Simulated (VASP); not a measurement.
# Li2P (Fm-3m) in VASP: notebook, part 2 of 2

VASP 6.6.1.

### Step 3. Relaxation of the atoms, PBE

Input file INCAR:

```
SYSTEM = Li2P
ALGO     = Fast           ! electronic algorithm
EDIFF    = 1E-6           ! SCF threshold, eV
EDIFFG   = -0.03          ! ionic threshold
ENCUT    = 520            ! plane-wave cutoff, eV
GGA      = PE             ! functional
IBRION   = 2              ! ionic algorithm
ISIF     = 2              ! what is computed and relaxed
ISMEAR   = -1             ! smearing method
LASPH    = .True.         ! aspherical terms in the spheres
LCHARG   = .False.        ! write CHGCAR
LREAL    = .False.        ! projectors in reciprocal space
LWAVE    = .False.        ! write WAVECAR
NELM     = 100            ! most SCF steps
NSW      = 80             ! ionic steps
PREC     = Accurate       ! precision mode
SIGMA    = 0.1            ! smearing width, eV
```

Input file KPOINTS:

```
k-points
0
Gamma
  11 11 11
  0 0 0
```

Input file POSCAR:

```
Li2P
1.0
    0.0000000000      2.5431000000      2.5431000000
    2.5431000000      0.0000000000      2.5431000000
    2.5431000000      2.5431000000      0.0000000000
P Li
1 2
Direct
    0.0000000000      0.0000000000      0.0000000000
    0.2500000000      0.2500000000      0.2500000000
    0.7500000000      0.7500000000      0.7500000000
```

Potentials or basis: VASP PAW PBE potentials, release 64 (P, Li_sv).

Run with:

```
> cat potpaw_PBE.64/P/POTCAR potpaw_PBE.64/Li_sv/POTCAR > POTCAR
> mpirun -np 1 vasp_std > vasp.out
```

OUTCAR:

```text
SYSTEM = Li2P
   EDIFF = 1E-6
   EDIFFG = -0.03
   ENCUT = 520
   GGA = PE
   IBRION = 2
   ISIF = 2
   ISMEAR = -1
   LASPH = .True.
   LREAL = .False.
   NELM = 100
   NSW = 80
   PREC = Accurate

 ion  position               nearest neighbor table
   1  0.000  0.000  0.000-   3 2.20   3 2.20   3 2.20   2 2.20   3 2.20   2 2.20   2 2.20   2 2.20

   2  0.250  0.250  0.250-   1 2.20   1 2.20   1 2.20   1 2.20   3 2.54   3 2.54   3 2.54   3 2.54
                             3 2.54   3 2.54
   3  0.750  0.750  0.750-   1 2.20   1 2.20   1 2.20   1 2.20   2 2.54   2 2.54   2 2.54   2 2.54
                             2 2.54   2 2.54

  LATTYP: Found a face centered cubic cell.
 ALAT       =     5.0862000000

  Lattice vectors:

 A1 = (   0.0000000000,   2.5431000000,   2.5431000000)
 A2 = (   2.5431000000,   0.0000000000,   2.5431000000)
 A3 = (   2.5431000000,   2.5431000000,   0.0000000000)

Analysis of symmetry for initial positions (statically):
=====================================================================
 Subroutine PRICEL returns:
 Original cell was already a primitive cell.

 Routine SETGRP: Setting up the symmetry group for a
 face centered cubic supercell.

 Subroutine GETGRP returns: Found 48 space group operations
 (whereof 48 operations were pure point group operations)
 out of a pool of 48 trial point group operations.

The static configuration has the point symmetry O_h .

Analysis of symmetry for dynamics (positions and initial velocities):
=====================================================================
 Subroutine PRICEL returns:
 Original cell was already a primitive cell.

 Routine SETGRP: Setting up the symmetry group for a
 face centered cubic supercell.

 Subroutine GETGRP returns: Found 48 space group operations
 (whereof 48 operations were pure point group operations)
 out of a pool of 48 trial point group operations.

The dynamic configuration has the point symmetry O_h .

 Subroutine INISYM returns: Found 48 space group operations
[... 127 lines left out ...]
   IVDW    =     0    specifies the selected vdW correction
   LEPSILON=     F    determine dielectric tensor
   LRPA    =     F    only Hartree local field effects (RPA)
 conjugate gradient relaxation of ions
 non-spin polarized calculation
 RMM-DIIS sequential band-by-band and
  energy-cutoff  :      520.00
  volume of cell :       32.89
 maximum number of plane-waves:       905
   NGX = 13   NGY = 13   NGZ = 13

 number of electron      10.9999996 magnetization

 Free energy of the ion-electron system (eV)
  ---------------------------------------------------
  ext. energy  EPLUGINS =         0.00000000
  ---------------------------------------------------
  free energy    TOTEN  =        -9.11800084 eV

  energy without entropy =       -9.07144116  energy(sigma->0) =       -9.09472100

 E-fermi :   4.5253     XC(G=0): -10.0078

 val. band max:        4.4819300345   @ k =  -0.3636   0.1818   0.0000
 cond. band min:       4.5361127022   @ k =   0.4545   0.0909   0.0000
 fundamental gap:      0.0541826678
 Fermi energy:         4.5252695395

 k-point     1 :       0.0000    0.0000    0.0000
  band No.  band energies     occupation
      1     -39.5407      2.00000
      2     -39.3820      2.00000
      3      -5.7715      2.00000
      4       5.9629      0.00000
      5       5.9629      0.00000
      6       5.9629      0.00000
      7       9.9795      0.00000
      8       9.9795      0.00000
      9       9.9798      0.00000
[... 265 lines left out ...]
 k-point    24 :      -0.1818    0.1818    0.0000
  band No.  band energies     occupation
      1     -39.5063      2.00000
      2     -39.4100      2.00000
      3      -5.1191      2.00000
      4       2.6248      2.00000
      5       3.8773      1.99694
      6       5.3528      0.00051
      7      11.3119      0.00000
      8      11.3964      0.00000
      9      12.8971      0.00000

 [... further k-points ...]

------------------------ aborting loop because EDIFF is reached ----------------------------------------

  FORCE on cell =-STRESS in cart. coord.  units (eV):
  Direction    XX          YY          ZZ          XY          YZ          ZX
  --------------------------------------------------------------------------------------
  -------------------------------------------------------------------------------------
  Total        6.7339626      6.7339626      6.7339626     -0.0000000      0.0000000     -0.0000000
  in kB      327.9902773    327.9902773    327.9902773     -0.0000000      0.0000000     -0.0000000
  external PRESSURE =     327.9902773 kB  Pullay stress =       0.0000000 kB

 VOLUME and BASIS-vectors are now :
 -----------------------------------------------------------------------------
  energy-cutoff  :      520.00
  volume of cell :       32.89
      direct lattice vectors                 reciprocal lattice vectors
     0.000000000  2.543100000  2.543100000    -0.196610436  0.196610436  0.196610436
     2.543100000  0.000000000  2.543100000     0.196610436 -0.196610436  0.196610436
     2.543100000  2.543100000  0.000000000     0.196610436  0.196610436 -0.196610436

 POSITION                                       TOTAL-FORCE (eV/Angst)
 -----------------------------------------------------------------------------------
      0.00000      0.00000      0.00000         0.000000      0.000000      0.000000
      1.27155      1.27155      1.27155         0.000000      0.000000      0.000000
      3.81465      3.81465      3.81465        -0.000000     -0.000000     -0.000000
 -----------------------------------------------------------------------------------
    total drift:                                0.000000      0.000000      0.000000

  FREE ENERGIE OF THE ION-ELECTRON SYSTEM (eV)
  ---------------------------------------------------
  free  energy   TOTEN  =        -9.1180008357 eV

  energy  without entropy=       -9.0714411585  energy(sigma->0) =       -9.09472100

 reached required accuracy - stopping structural energy minimisation
```

Wall time 22 s (1 thread of Intel Xeon Platinum 8488C (Sapphire Rapids), shared host); peak memory 0.15 GiB.

Results:

```
Free energy            : -9.1180 eV
Band gap on the k mesh : none (metal or under the smearing width)
```

Final structure:
```xyz
3
Lattice="0.0000 2.5431 2.5431 2.5431 0.0000 2.5431 2.5431 2.5431 0.0000" Properties=species:S:1:pos:R:3 pbc="T T T"
P     0.0000    0.0000    0.0000
Li    1.2715    1.2715    1.2715
Li    3.8146    3.8146    3.8146
```

Levels at points of the mesh, in eV from the Fermi level:
| k point | band 2 | band 3 | band 4 | band 5 | band 6 | band 7 | band 8 | band 9 |
| --- | --- | --- | --- | --- | --- | --- | --- | --- |
| (0.00, 0.00, 0.00) | -43.91 | -10.30 | 1.44 | 1.44 | 1.44 | 5.45 | 5.45 | 5.45 |

Caveat: the cutoff is under 1.25 times the usual one of these potentials, so pressure, stress and relaxed cells hold a basis-set (Pulay) error; the relaxation stopped at its first step, so nothing moved; the pressure on the cell as given is tens of GPa.
